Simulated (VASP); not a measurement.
# TiCl2 (Fm-3m) in VASP: a series of runs, part 2 of 3

VASP 6.6.1. Earlier steps stand in the parts before.

### 3 Single point, r2SCAN

This run uses another cell than the first one, of 20.53 Å³/atom.

File POSCAR:

```
TiCl2
1.0
    0.0000000000      3.1345682126      3.1345682126
    3.1345682126      0.0000000000      3.1345682126
    3.1345682126      3.1345682126      0.0000000000
Ti Cl
1 2
Direct
    0.0000000000      0.0000000000      0.0000000000
    0.2500000000      0.2500000000      0.2500000000
    0.7500000000      0.7500000000      0.7500000000
```

File INCAR.step1:

```
ALGO = Normal
EDIFF = 1E-4
ENCUT = 520
GGA = PE
ISMEAR = 0
LASPH = True
LCHARG = False
LREAL = False
LWAVE = True
NBANDS = 20
NELM = 100
PREC = Accurate
SIGMA = 0.02
```

File INCAR.step2:

```
ALGO = Normal
EDIFF = 1E-6
ENCUT = 520
ISIF = 2
ISMEAR = 0
ISTART = 1
LASPH = True
LCHARG = False
LMIXTAU = True
LREAL = False
LWAVE = False
METAGGA = R2SCAN
NBANDS = 20
NELM = 100
PREC = Accurate
SIGMA = 0.02
```

File KPOINTS:

```
k-points
0
Gamma
  8 8 8
```

Potentials or basis: VASP PAW PBE potentials, release 64 (Ti_sv, Cl).

Launch:

```
$ cat potpaw_PBE.64/Ti_sv/POTCAR potpaw_PBE.64/Cl/POTCAR > POTCAR
$ cp INCAR.step1 INCAR
$ mpirun -np 1 vasp_std > vasp.out
$ cp INCAR.step2 INCAR
$ mpirun -np 1 vasp_std > vasp.out
```

OUTCAR:

```text
EDIFF = 1E-6
   ENCUT = 520
   ISIF = 2
   ISMEAR = 0
   ISTART = 1
   LASPH = True
   LREAL = False
   METAGGA = R2SCAN
   NELM = 100
   PREC = Accurate

 ion  position               nearest neighbor table
   1  0.000  0.000  0.000-   2 2.71   3 2.71   3 2.71   3 2.71   3 2.71   2 2.71   2 2.71   2 2.71

   2  0.250  0.250  0.250-   1 2.71   1 2.71   1 2.71   1 2.71
   3  0.750  0.750  0.750-   1 2.71   1 2.71   1 2.71   1 2.71

  LATTYP: Found a face centered cubic cell.
 ALAT       =     6.2691364252

  Lattice vectors:

 A1 = (   0.0000000000,   3.1345682126,   3.1345682126)
 A2 = (   3.1345682126,   0.0000000000,   3.1345682126)
 A3 = (   3.1345682126,   3.1345682126,   0.0000000000)

Analysis of symmetry for initial positions (statically):
=====================================================================
 Subroutine PRICEL returns:
 Original cell was already a primitive cell.

 Routine SETGRP: Setting up the symmetry group for a
 face centered cubic supercell.

 Subroutine GETGRP returns: Found 48 space group operations
 (whereof 48 operations were pure point group operations)
 out of a pool of 48 trial point group operations.

The static configuration has the point symmetry O_h .

Analysis of symmetry for dynamics (positions and initial velocities):
=====================================================================
 Subroutine PRICEL returns:
 Original cell was already a primitive cell.

 Routine SETGRP: Setting up the symmetry group for a
 face centered cubic supercell.

 Subroutine GETGRP returns: Found 48 space group operations
 (whereof 48 operations were pure point group operations)
 out of a pool of 48 trial point group operations.

The dynamic configuration has the point symmetry O_h .

 Subroutine INISYM returns: Found 48 space group operations
 (whereof 48 operations are pure point group operations),
 and found     1 'primitive' translations

----------------------------------------------------------------------------------------

                                     Primitive cell

  volume of cell :      61.5975

  direct lattice vectors                    reciprocal lattice vectors
     0.000000000  3.134568213  3.134568213    -0.159511603  0.159511603  0.159511603
     3.134568213  0.000000000  3.134568213     0.159511603 -0.159511603  0.159511603
     3.134568213  3.134568213  0.000000000     0.159511603  0.159511603 -0.159511603

  length of vectors
     4.432948878  4.432948878  4.432948878     0.276282201  0.276282201  0.276282201

  position of ions in fractional coordinates (direct lattice)
     0.000000000  0.000000000  0.000000000
     0.250000000  0.250000000  0.250000000
     0.750000000  0.750000000  0.750000000

  ion indices of the primitive-cell ions
   primitive index   ion index
                 1           1
                 2           2
                 3           3

----------------------------------------------------------------------------------------

 KPOINTS: k-points

Automatic generation of k-mesh.
 Grid dimensions read from file:
 generate k-points for:    8    8    8

 Generating k-lattice:

  Cartesian coordinates                     Fractional coordinates (reciprocal lattice)
    -0.019938950  0.019938950  0.019938950     0.125000000  0.000000000  0.000000000
     0.019938950 -0.019938950  0.019938950     0.000000000  0.125000000  0.000000000
     0.019938950  0.019938950 -0.019938950     0.000000000  0.000000000  0.125000000

  Length of vectors
     0.034535275  0.034535275  0.034535275

  Shift w.r.t. Gamma in fractional coordinates (k-lattice)
     0.000000000  0.000000000  0.000000000

 Subroutine IBZKPT returns following result:
 ===========================================

 Found     29 irreducible k-points:

 Following reciprocal coordinates:
            Coordinates               Weight
  0.000000  0.000000  0.000000      1.000000
  0.125000  0.000000  0.000000      8.000000
  0.250000  0.000000  0.000000      8.000000
  0.375000  0.000000  0.000000      8.000000
  0.500000  0.000000  0.000000      4.000000
  0.125000  0.125000  0.000000      6.000000
[... 16 lines left out ...]
  0.500000  0.250000  0.125000     48.000000
 -0.375000  0.250000  0.125000     24.000000
 [... further k-points ...]
   k-points           NKPTS =     29   k-points in BZ     NKDIM =     29   number of bands    NBANDS=     20
   number of dos      NEDOS =    301   number of ions     NIONS =      3
   total plane-waves  NPLWV =  46656
   dimension x,y,z NGX =    36 NGY =   36 NGZ =   36
   dimension x,y,z NGXF=    72 NGYF=   72 NGZF=   72
   ions per type =               1   2
   NGX,Y,Z   is equivalent  to a cutoff of  13.50, 13.50, 13.50 a.u.
   NGXF,Y,Z  is equivalent  to a cutoff of  27.00, 27.00, 27.00 a.u.
 SYSTEM =  unknown system
   PREC   = accura    normal or accurate (medium, high low for compatibility)
   ISTART =      1    job   : 0-new  1-cont  2-samecut
   ICHARG =      0    charge: 1-file 2-atom 10-const
   ISPIN  =      1    spin polarized calculation?
   LNONCOLLINEAR =      F non collinear calculations
   LSORBIT =      F    spin-orbit coupling
   LASPH  =      T    aspherical Exc in radial PAW
   ENCUT  =  520.0 eV  38.22 Ry    6.18 a.u.   8.24  8.24  8.24*2*pi/ulx,y,z
   NELM   =    100;   NELMIN=  2; NELMDL=  0     # of ELM steps
   EDIFF  = 0.1E-05   stopping-criterion for ELM
   LREAL  =      F    real-space projection
   EDIFFG = 0.1E-04   stopping-criterion for IOM
   NSW    =      0    number of steps for IOM
   IBRION =     -1    ionic relax: 0-MD 1-quasi-New 2-CG
   NFREE  =      0    steps in history (QN), initial steepest desc. (CG)
   ISIF   =      2    stress and relaxation
   ISYM   =      2    0-nonsym 1-usesym 2-fastsym
   POTIM  = 0.5000    time-step for ionic-motion
   TEBEG  =    0.0;   TEEND  =   0.0 temperature during run
   PSTRESS=    0.0 pullay stress
   NELECT =      26.0000    total number of electrons
   NUPDOWN=      -1.0000    fix difference up-down
   EMIN   =  10.00;   EMAX   =-10.00  energy-range for DOS
   EFERMI =   0.00;   METHOD = LEGACY
   ISMEAR =     0;   SIGMA  =   0.02  broadening in eV -4-tet -1-fermi 0-gaus
   EFERMI_NEDOS =   21; number of points for ismear=-14 and -15
   IALGO  =     38    algorithm
   IMIX   =      4    mixing-type and parameters
     AMIX     =   0.40;   BMIX     =  1.00
     AMIX_MAG =   1.60;   BMIX_MAG =  1.00
  volume/ion in A,a.u.               =      20.53       138.56
  Fermi-wavevector in a.u.,A,eV,Ry     =   1.228037  2.320654 20.518614  1.508076
  Thomas-Fermi vector in A             =   2.362978
   LORBIT       =      0    0 simple, 1 ext, 2 COOP (PROOUT), +10 PAW based schemes
   METAGGA = R2SCAN    functional components
   LHFCALC =     F    Hartree Fock is set to
   AEXX    =    0.0000 exact exchange contribution
   IVDW    =     0    specifies the selected vdW correction
   LEPSILON=     F    determine dielectric tensor
   LRPA    =     F    only Hartree local field effects (RPA)
 non-spin polarized calculation
 Gauss-broadening in eV      SIGMA  =   0.02
  energy-cutoff  :      520.00
  volume of cell :       61.60
 maximum number of plane-waves:      1678
 NGX is ok and might be reduce to    36
   NGX = 17   NGY = 17   NGZ = 17

 number of electron      26.0000000 magnetization

 Free energy of the ion-electron system (eV)
  ---------------------------------------------------
  ext. energy  EPLUGINS =         0.00000000
  ---------------------------------------------------
  free energy    TOTEN  =       -28.47307698 eV

  energy without entropy =      -28.46966873  energy(sigma->0) =      -28.47137285

 E-fermi :   6.3469     XC(G=0): -10.2362

 val. band max:        6.3365189571   @ k =   0.3750   0.0000   0.0000
 cond. band min:       6.3499504340   @ k =   0.5000   0.1250   0.0000
 fundamental gap:      0.0134314769
 Fermi energy:         6.3469300333

 k-point     1 :       0.0000    0.0000    0.0000
  band No.  band energies     occupation
      1     -53.9807      2.00000
      2     -29.2233      2.00000
      3     -29.2233      2.00000
      4     -29.2233      2.00000
      5     -12.6218      2.00000
      6     -10.6295      2.00000
[... 12 lines left out ...]
     19      10.7649      0.00000
     20      10.7649      0.00000
[... 507 lines left out ...]
 k-point    24 :      -0.3750    0.2500    0.1250
  band No.  band energies     occupation
      1     -53.9803      2.00000
      2     -29.2336      2.00000
      3     -29.2282      2.00000
      4     -29.2257      2.00000
      5     -11.6350      2.00000
      6     -11.5836      2.00000
[... 12 lines left out ...]
     19      11.8969      0.00000
     20      14.0810      0.00000

 [... further k-points ...]
[... 5 lines left out ...]
  --------------------------------------------------------------------------------------
  -------------------------------------------------------------------------------------
  Total       -1.2423141     -1.2423141     -1.2423141      0.0000000     -0.0000000      0.0000000
  in kB      -32.3131161    -32.3131161    -32.3131161      0.0000000     -0.0000000      0.0000000
  external PRESSURE =     -32.3131161 kB  Pullay stress =       0.0000000 kB

 VOLUME and BASIS-vectors are now :
 -----------------------------------------------------------------------------
  energy-cutoff  :      520.00
  volume of cell :       61.60
      direct lattice vectors                 reciprocal lattice vectors
     0.000000000  3.134568213  3.134568213    -0.159511603  0.159511603  0.159511603
     3.134568213  0.000000000  3.134568213     0.159511603 -0.159511603  0.159511603
     3.134568213  3.134568213  0.000000000     0.159511603  0.159511603 -0.159511603

 POSITION                                       TOTAL-FORCE (eV/Angst)
 -----------------------------------------------------------------------------------
      0.00000      0.00000      0.00000         0.000000      0.000000      0.000000
      1.56728      1.56728      1.56728        -0.000000     -0.000000     -0.000000
      4.70185      4.70185      4.70185         0.000000      0.000000      0.000000
 -----------------------------------------------------------------------------------
    total drift:                               -0.000000      0.000000      0.000000

  FREE ENERGIE OF THE ION-ELECTRON SYSTEM (eV)
  ---------------------------------------------------
  free  energy   TOTEN  =       -28.4730769770 eV

  energy  without entropy=      -28.4696687325  energy(sigma->0) =      -28.47137285
```

OSZICAR.step1:

```text
N       E                     dE             d eps       ncg     rms          rms(c)
DAV:   1     0.253882210505E+03    0.25388E+03   -0.12459E+04  1160   0.130E+03
DAV:   2     0.828742699814E+01   -0.24559E+03   -0.23563E+03  1292   0.347E+02
DAV:   3    -0.148138208525E+02   -0.23101E+02   -0.22663E+02  1556   0.107E+02
DAV:   4    -0.157032493842E+02   -0.88943E+00   -0.87609E+00  1652   0.201E+01
DAV:   5    -0.157263021864E+02   -0.23053E-01   -0.23024E-01  1524   0.300E+00    0.859E+00
DAV:   6    -0.142417340755E+02    0.14846E+01   -0.10102E+01  1392   0.233E+01    0.405E+00
DAV:   7    -0.141729592589E+02    0.68775E-01   -0.80128E-01  1356   0.838E+00    0.266E+00
DAV:   8    -0.141800507396E+02   -0.70915E-02   -0.49398E-02  1340   0.174E+00    0.244E-01
DAV:   9    -0.141798987787E+02    0.15196E-03   -0.44396E-03  1460   0.550E-01    0.127E-01
DAV:  10    -0.141803549943E+02   -0.45622E-03   -0.59005E-04  1300   0.188E-01    0.602E-02
DAV:  11    -0.141804592829E+02   -0.10429E-03   -0.13174E-04  1208   0.690E-02    0.161E-02
DAV:  12    -0.141804711104E+02   -0.11828E-04   -0.18898E-05   844   0.289E-02
   1 F= -.14180471E+02 E0= -.14178851E+02  d E =-.324054E-02
```

It took 64 s on 1 thread of Intel Xeon 6975P-C (Granite Rapids), shared host; peak memory 0.23 GiB.

Results:

- Free energy: -28.4731 eV
- Pressure: -3.2 GPa
- Band gap on the k mesh: zero (bands 13 and 14 overlap by 0.41 eV)

Levels at points of the mesh, in eV from the Fermi level:
| k point | band 11 | band 12 | band 13 | band 14 | band 15 | band 16 |
| --- | --- | --- | --- | --- | --- | --- |
| (0.00, 0.00, 0.00) | -4.29 | -4.29 | -0.32 | -0.32 | 2.00 | 2.00 |
| (0.50, 0.00, 0.00) | -5.68 | -5.68 | -0.02 | -0.02 | 0.86 | 1.72 |
| (0.50, 0.50, 0.00) | -4.30 | -3.46 | -0.38 | 0.20 | 0.86 | 1.28 |

Caveat: the cell stands under tension; the PAW data sets were made with another functional, which shifts forces and pressure a little; semilocal functionals often make such compounds metallic where correlation or magnetic order opens a gap, which also shifts bond lengths.

(Continued in part 3 of 3.)
